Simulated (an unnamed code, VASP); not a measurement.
# Cross-check of Sn2C between VASP and the unnamed code, part 2 of 2

Aim: how closely do two programs agree when they are given the same cell, functional and k mesh? The cell is generated by rule, not measured, and may not be a known phase. The cell is taken from a series of runs on this material, whose earlier steps may have relaxed, scaled, displaced or heated it; both programs get it as it stands.

VASP 6.6.1 and the unnamed code.

So far. Step 2 (unnamed code: single point, PBEsol, pair 1): The run ends at a pressure of 3.06 GPa, with forces up to 2.7 eV/Å. Step 3 (VASP: single point, PBEsol, pair 1): The run ends at a pressure of 3.05 GPa, with forces up to 2.7 eV/Å.

### 5. VASP: single point, PBEsol, pair 2

Level of this step: PBEsol; plane waves and PAW (C, Sn_d); invented cell (VASP).

A single point takes one fixed geometry, so differences don't come from the geometry; what else differs is listed under the comparison.

File INCAR:

```
SYSTEM = Sn2C
PREC = Accurate
ENCUT = 600
EDIFF = 1E-06
NELM = 120
ISMEAR = 1
SIGMA = 0.2
LREAL = .FALSE.
ALGO = Normal
GGA = PS
NBANDS = 79
LORBIT = 11
LWAVE = .FALSE.
LCHARG = .FALSE.
ISIF = 2
LASPH = .TRUE.
GGA_COMPAT = .FALSE.
KPAR = 2
```

File POSCAR:

```
Sn2C
1.0
    5.0213021337      5.0213021337      0.0000000000
    5.0213021337      0.0000000000      5.0213021337
    5.0213021337      0.0000000000     -5.0213021337
C Sn
4 8
Direct
    0.9954007924      0.0022996038      0.9977003962
    0.0045992076      0.4977003962      0.5022996038
    0.4954007924      0.2522996038      0.7477003962
    0.5045992076      0.7477003962      0.2522996038
    0.2516772708      0.1221186951      0.8778813049
    0.2483227292      0.6278813049      0.3721186951
    0.7475919318      0.1262040341      0.8737959659
    0.7524080682      0.6237959659      0.3762040341
    0.2516772708      0.6262040341      0.8778813049
    0.2483227292      0.1237959659      0.3721186951
    0.7557626098      0.1221186951      0.3737959659
    0.7442373902      0.6278813049      0.8762040341
```

File KPOINTS:

```
Automatic mesh
0
Gamma
8 8 8
0 0 0
```

Potentials, in the order of the species: C and Sn_d (PBE family, release 64).

Started as:

```bash
$ mpirun -np 2 vasp_std
```

Numbers of over 12 decimals in the logs are rounded to 6 here.

The program printed:

```text
[banner, memory and clock lines left out]
running    2 mpi-ranks, on    1 nodes
[...]
[... a notice as in an earlier step ...]

 LDA part: xc-table for (Slater+PW92), standard interpolation
 POSCAR, INCAR and KPOINTS ok, starting setup
[...]
entering main loop
       N       E                     dE             d eps       ncg     rms          rms(c)
DAV:   1     0.173317338712E+04    0.17332E+04   -0.63201E+04 11118   0.272E+03
DAV:   2     0.292220880709E+03   -0.14410E+04   -0.13964E+04 10270   0.798E+02
DAV:   3    -0.293201737720E+02   -0.32154E+03   -0.30746E+03 10918   0.267E+02
DAV:   4    -0.632288176683E+02   -0.33909E+02   -0.32597E+02 12412   0.838E+01
[...]
DAV:  13    -0.583776053671E+02   -0.35464E-05   -0.22672E-05 10209   0.185E-02    0.229E-02
DAV:  14    -0.583775960014E+02    0.93657E-05   -0.13125E-05 10399   0.173E-02    0.830E-03
DAV:  15    -0.583775953333E+02    0.66810E-06   -0.40872E-06  8682   0.712E-03
   1 F= -.58377595E+02 E0= -.58374777E+02  d E =-.845646E-02
```

Parts of OUTCAR (step 5):

```text
  Total       -0.1308205     -0.1308205     -0.1308205      0.0382012     -0.0382012     -0.0382012
  in kB       -0.8277654     -0.8277654     -0.8277654      0.2417176     -0.2417176     -0.2417176
  external PRESSURE =      -0.8277654 kB  Pullay stress =       0.0000000 kB

 POSITION                                       TOTAL-FORCE (eV/Angst)
 -----------------------------------------------------------------------------------
     10.01951      4.99821     -4.99821         0.014005      0.014005     -0.014005
      5.04440      0.02309     -0.02309         0.011661      0.011661     -0.011661
      7.50886      2.48756     -2.48756        -0.011661     -0.011661      0.011661
      7.55505      2.53375      2.48756        -0.014005     -0.014005      0.014005
      6.28505      1.26375     -3.79491         0.051449      0.051449     -0.201286
      6.26821      1.24690      1.28426        -0.051449     -0.051449      0.201286
      8.77519      3.75388     -3.75388        -0.101604     -0.101604      0.101604
      8.79937      3.77807      1.24323         0.101604      0.101604     -0.101604
      8.81621      1.26375     -1.26375         0.201286      0.051449     -0.051449
      3.73704      1.24690     -1.24690        -0.201286     -0.051449      0.051449
      6.28505      3.79491     -1.26375         0.051449      0.201286     -0.051449
     11.28951      3.73704     -1.24690        -0.051449     -0.201286      0.051449
 -----------------------------------------------------------------------------------
    total drift:                                0.000000      0.000000     -0.000000

  FREE ENERGIE OF THE ION-ELECTRON SYSTEM (eV)
  ---------------------------------------------------
  free  energy   TOTEN  =       -58.3775953333 eV

  energy  without entropy=      -58.3691388753  energy(sigma->0) =      -58.37477651

[... 1 part as in an earlier step ...]

[... 2 further parts left out ...]
[key lines of the parts left out:]
E-fermi :   7.3762
```

The run ends at a pressure of -0.08 GPa, with forces up to 0.21 eV/Å.

### 6. The unnamed code: single point, PBEsol, pair 2

The same cell, functional, mesh and smearing now go to the unnamed code, which takes its cutoff from its data sets.

The cell is taken from a series of runs on this material, whose earlier steps may have relaxed, scaled, displaced or heated it; both programs get it as it stands.

File input.yaml:

```yaml
crystal:
  lattice:
    - [5.0213021337, 5.0213021337, 0.0]
    - [5.0213021337, 0.0, 5.0213021337]
    - [5.0213021337, 0.0, -5.0213021337]
  atoms:
    - { symbol: C, position: [-0.0045992076, 0.0022996038, -0.0022996038] }
    - { symbol: C, position: [0.0045992076, 0.4977003962, 0.5022996038] }
    - { symbol: C, position: [0.4954007924, 0.2522996038, 0.7477003962] }
    - { symbol: C, position: [0.5045992076, 0.7477003962, 0.2522996038] }
    - { symbol: Sn, position: [0.2516772708, 0.1221186951, 0.8778813049] }
    - { symbol: Sn, position: [0.2483227292, 0.6278813049, 0.3721186951] }
    - { symbol: Sn, position: [0.7475919318, 0.1262040341, 0.8737959659] }
    - { symbol: Sn, position: [0.7524080682, 0.6237959659, 0.3762040341] }
    - { symbol: Sn, position: [0.2516772708, 0.6262040341, 0.8778813049] }
    - { symbol: Sn, position: [0.2483227292, 0.1237959659, 0.3721186951] }
    - { symbol: Sn, position: [0.7557626099, 0.1221186951, 0.3737959659] }
    - { symbol: Sn, position: [0.7442373901, 0.6278813049, 0.8762040341] }
kpoints:
  mp_grid: { grid: [8, 8, 8] }
hamiltonian:
  xc: pbesol
scf:
  occupations: { method: methfessel_paxton, width: 0.2 }
output:
  forces: true
  stress: true
  eigenvalues: true
```

Started as:

```bash
$ dft run input.yaml --threads 8 --pin off --max-ram 14336MiB --backend cpu --events-out ev --progress --plain --runs-dir out
```

The program printed:

```text
[...]
Crystal: 12 atoms, lattice volume = 253.209 Å³
Basis set: ecut = 420 eV, 4957 PW (Γ), exchange–correlation on 96×96×96 points (8 copies of the dense FFT grid, shifted against one another)
Bands: 77, of which v1, the nominal top of the filled ones, is band 64 counted from 1 (63 counted from 0)
Symmetry: 12 space group operations
[...]
k-points: 65 of 512
[...]
k-point 0: bands = [... 60 lower, 9.6027, 9.6027, 10.1700, 11.2840, 11.2843, 11.2843, 11.7997, 11.8120, ... 9 higher]
  k-point 1: bands = [... 60 lower, 9.5515, 9.5549, 10.7746, 11.1555, 11.1672, 11.1994, 11.2434, 11.3162, ... 9 higher]
  k-point 2: bands = [... 60 lower, 9.4154, 9.4176, 10.3842, 10.4823, 10.5273, 10.9467, 10.9718, 11.1423, ... 9 higher]
  k-point 64: bands = [... 60 lower, 8.9151, 8.9151, 9.2836, 9.4008, 9.8970, 9.8970, 10.2401, 10.2401, ... 9 higher]
[key lines of the parts left out:]
SCF converged after 7 iterations
Free energy (F): -48570.702855 eV
Fermi energy:    10.064129 eV
P = ⅓ Tr σ = -0.0247 GPa (-0.247 kbar)
```

Run time: 8.4 s. Hardware: 8 threads of Arm Neoverse V2, shared host; peak memory 1.7 GiB.

The run ends at a pressure of -0.02 GPa, with forces up to 0.22 eV/Å.

### 7. Comparison

The two programs side by side:

| quantity | unnamed code | VASP | difference |
| --- | --- | --- | --- |
| pressure (GPa) | -0.02 | -0.08 | +0.06 |

Forces on 8 of the 12 atoms, those with the largest forces and the largest differences (eV/Å; atoms numbered as in POSCAR):

| atom | unnamed code x, y, z | VASP x, y, z |
| --- | --- | --- |
| Sn5 | 0.052, 0.052, -0.203 | 0.051, 0.051, -0.201 |
| Sn6 | -0.052, -0.052, 0.203 | -0.051, -0.051, 0.201 |
| Sn7 | -0.103, -0.103, 0.103 | -0.102, -0.102, 0.102 |
| Sn8 | 0.103, 0.103, -0.103 | 0.102, 0.102, -0.102 |
| Sn9 | 0.203, 0.052, -0.052 | 0.201, 0.051, -0.051 |
| Sn10 | -0.203, -0.052, 0.052 | -0.201, -0.051, 0.051 |
| Sn11 | 0.052, 0.203, -0.052 | 0.051, 0.201, -0.051 |
| Sn12 | -0.052, -0.203, 0.052 | -0.051, -0.201, 0.051 |

The forces differ by 0.8 meV/Å r.m.s., which is 0.9 % of the r.m.s. force of 0.097 eV/Å (both taken over all components).

### 8. VASP: single point, PBEsol, pair 3

With cell and atoms fixed, the geometry can't cause a difference; cores, projectors, grids and the points listed under the comparison can.

INCAR is that of step 5.

File POSCAR:

```
Sn2C
1.0
    5.0213021337      5.0213021337      0.0000000000
    5.0213021337      0.0000000000      5.0213021337
    5.0213021337      0.0000000000     -5.0213021337
C Sn
4 8
Direct
    0.9908015850      0.0045992076      0.9954007924
    0.0091984152      0.4954007924      0.5045992076
    0.4908015850      0.2545992076      0.7454007924
    0.5091984152      0.7454007924      0.2545992076
    0.2533545417      0.1192373901      0.8807626099
    0.2466454585      0.6307626099      0.3692373901
    0.7451838636      0.1274080682      0.8725919318
    0.7548161366      0.6225919318      0.3774080682
    0.2533545417      0.6274080682      0.8807626099
    0.2466454585      0.1225919318      0.3692373901
    0.7615252198      0.1192373901      0.3725919318
    0.7384747804      0.6307626099      0.8774080682
```

KPOINTS is that of step 5.

Started as:

```bash
$ mpirun -np 2 vasp_std
```

The program printed:

```text
[... set-up lines as in an earlier step ...]
 entering main loop
       N       E                     dE             d eps       ncg     rms          rms(c)
DAV:   1     0.172960672682E+04    0.17296E+04   -0.63124E+04 11067   0.271E+03
DAV:   2     0.290527327864E+03   -0.14391E+04   -0.13958E+04 10270   0.795E+02
DAV:   3    -0.293772892272E+02   -0.31990E+03   -0.30613E+03 10857   0.266E+02
DAV:   4    -0.632197677532E+02   -0.33842E+02   -0.32439E+02 12300   0.835E+01
[...]
DAV:  13    -0.584422914260E+02   -0.47315E-05   -0.37779E-05 11577   0.296E-02    0.190E-02
DAV:  14    -0.584422861263E+02    0.52997E-05   -0.85095E-06 10529   0.131E-02    0.823E-03
DAV:  15    -0.584422852233E+02    0.90299E-06   -0.29799E-06  8788   0.807E-03
   1 F= -.58442285E+02 E0= -.58440751E+02  d E =-.460159E-02
```

OUTCAR, selected parts (step 8):

```text
  Total       -0.1055593     -0.1055593     -0.1055593      0.1928506     -0.1928506     -0.1928506
  in kB       -0.6679253     -0.6679253     -0.6679253      1.2202606     -1.2202606     -1.2202606
  external PRESSURE =      -0.6679253 kB  Pullay stress =       0.0000000 kB

 POSITION                                       TOTAL-FORCE (eV/Angst)
 -----------------------------------------------------------------------------------
      9.99642      4.97511     -4.97511         0.079611      0.079611     -0.079611
      5.06749      0.04619     -0.04619         0.033242      0.033242     -0.033242
      7.48577      2.46446     -2.46446        -0.033242     -0.033242      0.033242
      7.57814      2.55684      2.46446        -0.079611     -0.079611      0.079611
      6.29347      1.27217     -3.82385         0.085989      0.085989     -0.357591
      6.25978      1.23848      1.31320        -0.085989     -0.085989      0.357591
      8.76310      3.74179     -3.74179        -0.208178     -0.208178      0.208178
      8.81146      3.79016      1.23114         0.208178      0.208178     -0.208178
      8.84515      1.27217     -1.27217         0.357591      0.085989     -0.085989
      3.70810      1.23848     -1.23848        -0.357591     -0.085989      0.085989
      6.29347      3.82385     -1.27217         0.085989      0.357591     -0.085989
     11.28109      3.70810     -1.23848        -0.085989     -0.357591      0.085989
 -----------------------------------------------------------------------------------
    total drift:                               -0.000000      0.000000     -0.000000

  FREE ENERGIE OF THE ION-ELECTRON SYSTEM (eV)
  ---------------------------------------------------
  free  energy   TOTEN  =       -58.4422852233 eV

  energy  without entropy=      -58.4376836374  energy(sigma->0) =      -58.44075136

[... 2 parts as in an earlier step ...]

[... 1 further part left out ...]
[key lines of the parts left out:]
E-fermi :   7.3799
```

The run ends at a pressure of -0.07 GPa, with forces up to 0.38 eV/Å.

### 9. The unnamed code: single point, PBEsol, pair 3

The same cell, functional, mesh and smearing now go to the unnamed code, which takes its cutoff from its data sets.

The cell is taken from a series of runs on this material, whose earlier steps may have relaxed, scaled, displaced or heated it; both programs get it as it stands.

File input.yaml:

```yaml
crystal:
  lattice:
    - [5.0213021337, 5.0213021337, 0.0]
    - [5.0213021337, 0.0, 5.0213021337]
    - [5.0213021337, 0.0, -5.0213021337]
  atoms:
    - { symbol: C, position: [-0.0091984151, 0.0045992076, -0.0045992076] }
    - { symbol: C, position: [0.0091984151, 0.4954007924, 0.5045992076] }
    - { symbol: C, position: [0.4908015849, 0.2545992076, 0.7454007924] }
    - { symbol: C, position: [0.5091984151, 0.7454007924, 0.2545992076] }
    - { symbol: Sn, position: [0.2533545416, 0.1192373901, 0.8807626099] }
    - { symbol: Sn, position: [0.2466454584, 0.6307626099, 0.3692373901] }
    - { symbol: Sn, position: [0.7451838635, 0.1274080682, 0.8725919318] }
    - { symbol: Sn, position: [0.7548161365, 0.6225919318, 0.3774080682] }
    - { symbol: Sn, position: [0.2533545416, 0.6274080682, 0.8807626099] }
    - { symbol: Sn, position: [0.2466454584, 0.1225919318, 0.3692373901] }
    - { symbol: Sn, position: [0.7615252197, 0.1192373901, 0.3725919318] }
    - { symbol: Sn, position: [0.7384747803, 0.6307626099, 0.8774080682] }
kpoints:
  mp_grid: { grid: [8, 8, 8] }
hamiltonian:
  xc: pbesol
scf:
  occupations: { method: methfessel_paxton, width: 0.2 }
output:
  forces: true
  stress: true
  eigenvalues: true
```

Started as:

```bash
$ dft run input.yaml --threads 8 --pin off --max-ram 14336MiB --backend cpu --events-out ev --progress --plain --runs-dir out
```

The program printed:

```text
[...]
Crystal: 12 atoms, lattice volume = 253.209 Å³
Basis set: ecut = 420 eV, 4957 PW (Γ), exchange–correlation on 96×96×96 points (8 copies of the dense FFT grid, shifted against one another)
Bands: 77, of which v1, the nominal top of the filled ones, is band 64 counted from 1 (63 counted from 0)
Symmetry: 12 space group operations
[...]
k-points: 65 of 512
[...]
k-point 0: bands = [... 60 lower, 9.6155, 9.6155, 10.1623, 11.2789, 11.2789, 11.2793, 11.7932, 11.8428, ... 9 higher]
  k-point 1: bands = [... 60 lower, 9.5529, 9.5673, 10.7784, 11.0861, 11.1306, 11.1906, 11.2796, 11.3955, ... 9 higher]
  k-point 2: bands = [... 60 lower, 9.4185, 9.4280, 10.3328, 10.4585, 10.5899, 10.9220, 11.0098, 11.1778, ... 9 higher]
  k-point 64: bands = [... 60 lower, 8.9290, 8.9290, 9.2355, 9.4637, 9.7557, 9.7557, 10.4343, 10.4343, ... 9 higher]
[key lines of the parts left out:]
SCF converged after 7 iterations
Free energy (F): -48570.767978 eV
Fermi energy:    10.067780 eV
P = ⅓ Tr σ = -0.0138 GPa (-0.138 kbar)
```

The job ended after 8.8 s (8 threads of Arm Neoverse V2, shared host; peak memory 1.7 GiB).

The run ends at a pressure of -0.01 GPa, with forces up to 0.38 eV/Å.

### 10. Comparison

Compared:

```csv
quantity,unnamed code,VASP,difference
pressure (GPa),-0.01,-0.07,+0.05
```

Forces on 9 of the 12 atoms, those with the largest forces and the largest differences (eV/Å; atoms numbered as in POSCAR):

```csv
atom,"unnamed code x, y, z","VASP x, y, z"
C4,"-0.081, -0.081, 0.081","-0.080, -0.080, 0.080"
Sn5,"0.086, 0.086, -0.360","0.086, 0.086, -0.358"
Sn6,"-0.086, -0.086, 0.360","-0.086, -0.086, 0.358"
Sn7,"-0.211, -0.211, 0.211","-0.208, -0.208, 0.208"
Sn8,"0.211, 0.211, -0.211","0.208, 0.208, -0.208"
Sn9,"0.360, 0.086, -0.086","0.358, 0.086, -0.086"
Sn10,"-0.360, -0.086, 0.086","-0.358, -0.086, 0.086"
Sn11,"0.086, 0.360, -0.086","0.086, 0.358, -0.086"
Sn12,"-0.086, -0.360, 0.086","-0.086, -0.358, 0.086"
```

The forces differ by 1.7 meV/Å r.m.s., which is 0.9 % of the r.m.s. force of 0.180 eV/Å (both taken over all components).

### 11. Outcome

```yaml
r_m_s_force_difference_single_point_pbesol_pair_1: 0.22 % of the r.m.s. force
r_m_s_force_difference_single_point_pbesol_pair_2: 0.84 meV/Å
r_m_s_force_difference_single_point_pbesol_pair_3: 1.7 meV/Å
```

The r.m.s. force difference is 1.7 meV/Å (single point, PBEsol, pair 3), within the 12 meV/Å picked in this series as the mark of a large difference. 1 further pair of this series is not shown here. How closely two codes agree says nothing of how well the functional describes the real material.

[Lines on the potential files, build, host, timing and source positions are cut from VASP's logs without a mark.]

[Logs are printed without paths, hosts, clocks, repeated set-up lines and the standing remarks that a program may print on its own settings, such as how far it seeks lower states.]

[Hosts, paths, dates, database ids (printed as entryN), source tags and the programs' standing remarks are cut or masked in the printed files.]

[VASP runs that did not converge can be left out without a line of their own.]
